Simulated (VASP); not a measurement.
ICl$_{3}$ (space group P-1): the measured cell of entry 2310749 of the Crystallography Open Database is

```
Cl3I
1.0
    5.48000     0.00000     0.00000
    0.90997     5.63703     0.00000
    1.63353     2.34865     7.89025
I Cl
2 6
Direct
  0.18610   0.00000   0.18610
  0.81390   0.00000   0.81390
  0.87190   0.72470   0.13500
  0.12810   0.27530   0.86500
  0.20690   0.72810   0.46440
  0.79310   0.27190   0.53560
  0.54020   0.72830   0.79580
  0.45980   0.27170   0.20420
```

Level of theory: r2SCAN meta-GGA, VASP's PBE PAW potentials (set 64) (plane waves; VASP). Run with 400 eV cut-off, 5×5×3 Γ-centred mesh, tetrahedra with Blöchl corrections, potentials I Cl.

The calculation is for a static lattice at zero pressure; the measurement, whose temperature isn't given here, holds thermal and zero-point expansion. The entry's conditions were not checked, so it may have been measured under pressure.

How far does the relaxed conventional cell lie from the measured one?

```csv
,measured,computed,difference
a (Å),5.480,5.558,+1.4 %
b (Å),5.710,5.826,+2.0 %
c (Å),8.393,8.446,+0.6 %
α (°),72.10,71.93,-0.2 %
β (°),78.78,79.40,+0.8 %
γ (°),80.83,82.05,+1.5 %
V (Å³/atom),30.47,31.82,+4.4 %
```

The structure comes from a measured ICl3 entry of the Crystallography Open Database, whose conditions weren't checked. It was relaxed first. Symmetry was kept, so distortions that lower it aren't found.
